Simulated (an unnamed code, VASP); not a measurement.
# Cross-check of ZrAl27 (S9(221) boundary in fcc Al with Zr (substitutional)) between VASP and the unnamed code, part 3 of 3

Aim: how closely do two programs agree when they are given the same cell, functional and k mesh? Of the first pair: The structure shown is the start of the unnamed-code relaxation below; VASP solves that cell, so the two are compared at the walk's first step.

VASP 6.6.1 and the unnamed code.

So far. Step 4 (Differences): The forces differ by 1.1 meV/Å r.m.s., which is 0.8 % of the r.m.s. force of 0.136 eV/Å (both taken over all components). Step 5 (unnamed code: relaxation, PBE): This is the run of step 2 again, met here at its other cell.

## 6. VASP: single point, PBE, relaxed atoms in a fixed cell, pair 2

Level of this step: PBE; plane waves and PAW (Al, Zr_sv) (VASP).

The same cell, functional, mesh and smearing now go to VASP, with its own data sets.

INCAR

```
SYSTEM = ZrAl27
PREC = Accurate
ENCUT = 400
EDIFF = 1E-06
NELM = 120
ISMEAR = -1
SIGMA = 0.1
LREAL = .FALSE.
ALGO = Normal
GGA = PE
NBANDS = 68
LASPH = .TRUE.
LORBIT = 11
LWAVE = .FALSE.
LCHARG = .FALSE.
ISIF = 2
GGA_COMPAT = .FALSE.
KPAR = 4
```

POSCAR

```
ZrAl27
1.0
    2.8623470370      0.0000000000      0.0000000000
    0.0000000000      8.5870411111      0.0000000000
    0.0000000000      0.0000000000     29.8905266676
Al Zr
27 1
Direct
    0.0000000000      0.6666666667      0.1672770793
    0.5000000000      0.9444444445      0.1898481659
    0.0000000000      0.2222222223      0.2124192526
    0.5000000000      0.5000000000      0.2349903392
    0.0000000000      0.7777777778      0.2575614258
    0.5000000000      0.0534790669      0.2796169366
    0.0000000000      0.3387850486      0.3008658853
    0.5000000000      0.6167192328      0.3249305911
    0.0000000000      0.8853929804      0.3484830547
    0.5000000000      0.1792730923      0.3655828369
    0.0000000000      0.4544870085      0.3914453978
    0.5000000000      0.7239779125      0.4306911923
    0.0000000000      0.4813374574      0.4824067531
    0.5000000000      0.2037887027      0.5055784248
    0.0000000000      0.9095078726      0.5276401744
    0.5000000000      0.6407050384      0.5490165585
    0.0000000000      0.3675399809      0.5723525826
    0.5000000000      0.0869629065      0.5944872782
    0.0000000000      0.8053539087      0.6169931796
    0.5000000000      0.5281258624      0.6395546662
    0.0000000000      0.2523341572      0.6607280618
    0.5000000000      0.9708373586      0.6826205013
    0.0000000000      0.6955921447      0.7051728499
    0.5000000000      0.4133654365      0.7322390463
    0.0000000000      0.1398680023      0.7499612387
    0.5000000000      0.8718794223      0.7727945345
    0.0000000000      0.6022754149      0.7933836330
    0.0000000000      0.0272018880      0.4373969400
```

KPOINTS

```
Automatic mesh
0
Gamma
8 3 1
0 0 0
```

PAW data sets: Al and Zr_sv (PBE family, release 64).

Launch:

```
> mpirun -np 4 vasp_std
```

The log of the run:

```text
[banner, memory and clock lines left out]
running    4 mpi-ranks, on    1 nodes
[...]
[... a notice as in an earlier step ...]

 LDA part: xc-table for (Slater+PW92), standard interpolation
 POSCAR, INCAR and KPOINTS ok, starting setup
[...]
entering main loop
       N       E                     dE             d eps       ncg     rms          rms(c)
DAV:   1     0.226459508524E+03    0.22646E+03   -0.28870E+04  1496   0.864E+02
DAV:   2    -0.832572442408E+02   -0.30972E+03   -0.29208E+03  1628   0.166E+02
DAV:   3    -0.107866366011E+03   -0.24609E+02   -0.23649E+02  2104   0.372E+01
DAV:   4    -0.110045250657E+03   -0.21789E+01   -0.21588E+01  2432   0.932E+00
[...]
DAV:  24    -0.106659706325E+03   -0.78182E-05   -0.51605E-07  1080   0.191E-03    0.120E-03
DAV:  25    -0.106659709813E+03   -0.34876E-05   -0.31702E-07  1024   0.132E-03    0.629E-04
DAV:  26    -0.106659710469E+03   -0.65685E-06   -0.18061E-07  1016   0.103E-03
   1 F= -.10665971E+03 E0= -.10645394E+03  d E =-.411539E+00
```

Hardware: 4 MPI ranks of Intel Xeon 6975P-C (Granite Rapids), shared host.

From OUTCAR (step 6):

```text
  Total       -0.2292203     -5.7085800     -0.4459072      0.0000000     -0.1090980      0.0000000
  in kB       -0.4998784    -12.4491378     -0.9724240      0.0000000     -0.2379183      0.0000000
  external PRESSURE =      -4.6404801 kB  Pullay stress =       0.0000000 kB

 POSITION                                       TOTAL-FORCE (eV/Angst)
 -----------------------------------------------------------------------------------
      0.00000      5.72469      5.00000         0.000000      0.087622      0.165988
      1.43117      8.10998      5.67466         0.000000     -0.013981      0.023801
      0.00000      1.90823      6.34932         0.000000      0.000866      0.039414
      1.43117      4.29352      7.02399         0.000000     -0.047369     -0.232708
      0.00000      6.67881      7.69865         0.000000     -0.031171     -0.001785
      1.43117      0.45923      8.35790         0.000000      0.000756     -0.003349
      0.00000      2.90916      8.99304         0.000000      0.000319      0.000542
      1.43117      5.29579      9.71235         0.000000      0.003619      0.006438
      0.00000      7.60291     10.41634         0.000000     -0.003263      0.002794
      1.43117      1.53943     10.92746         0.000000     -0.003336     -0.000115
      0.00000      3.90270     11.70051         0.000000     -0.003345      0.000381
      1.43117      6.21683     12.87359         0.000000     -0.010442     -0.012139
      0.00000      4.13326     14.41939         0.000000      0.010220      0.006472
      1.43117      1.74994     15.11201         0.000000      0.006377     -0.000722
[...]
-----------------------------------------------------------------------------------
    total drift:                                0.000000      0.000114      0.000261

  FREE ENERGIE OF THE ION-ELECTRON SYSTEM (eV)
  ---------------------------------------------------
  free  energy   TOTEN  =      -106.6597104694 eV

  energy  without entropy=     -106.2481717801  energy(sigma->0) =     -106.45394112

[... 2 parts as in an earlier step ...]

[... 1 further part left out ...]
[key lines of the parts left out:]
E-fermi :   3.6847
```

## 7. Side by side

Forces on 10 of the 28 atoms, those with the largest forces and the largest differences (eV/Å; atoms numbered as in POSCAR):

| atom | unnamed code x, y, z | VASP x, y, z |
| --- | --- | --- |
| Al1 | 0.000, 0.088, 0.166 | 0.000, 0.088, 0.166 |
| Al2 | 0.000, -0.014, 0.023 | 0.000, -0.014, 0.024 |
| Al3 | 0.000, 0.002, 0.038 | 0.000, 0.001, 0.039 |
| Al4 | 0.000, -0.047, -0.233 | 0.000, -0.047, -0.233 |
| Al5 | 0.000, -0.031, -0.002 | 0.000, -0.031, -0.002 |
| Al10 | 0.000, -0.006, 0.003 | 0.000, -0.003, 0.000 |
| Al12 | 0.000, -0.008, -0.012 | 0.000, -0.010, -0.012 |
| Al13 | 0.000, 0.011, 0.006 | 0.000, 0.010, 0.006 |
| Al14 | 0.000, 0.003, -0.004 | 0.000, 0.006, -0.001 |
| Al15 | 0.000, 0.000, -0.006 | 0.000, -0.002, -0.002 |

The forces differ by 1.0 meV/Å r.m.s., which is 2.9 % of the r.m.s. force of 0.034 eV/Å (both taken over all components).

## 8. Outcome

| Quantity | Value |
| --- | --- |
| r.m.s. force difference (single point, PBE, start cell, pair 1) | 1.1 meV/Å |
| r.m.s. force difference (single point, PBE, relaxed atoms in a fixed cell, pair 2) | 0.98 meV/Å |

**Reading.** The r.m.s. force difference is 1.1 meV/Å (single point, PBE, start cell, pair 1), within the 12 meV/Å picked in this series as the mark of a large difference. Such differences can come from data sets, numerical settings and the points named under the comparisons, not from the functional's error against experiment.

[Lines on the potential files, build, host, timing and source positions are cut from VASP's logs without a mark.]

[Logs are printed without paths, hosts, clocks, repeated set-up lines and the standing remarks that a program may print on its own settings, such as how far it seeks lower states.]

[Hosts, paths, dates, database ids (printed as entryN), source tags and the programs' standing remarks are cut or masked in the printed files.]

[VASP runs that did not converge can be left out without a line of their own.]
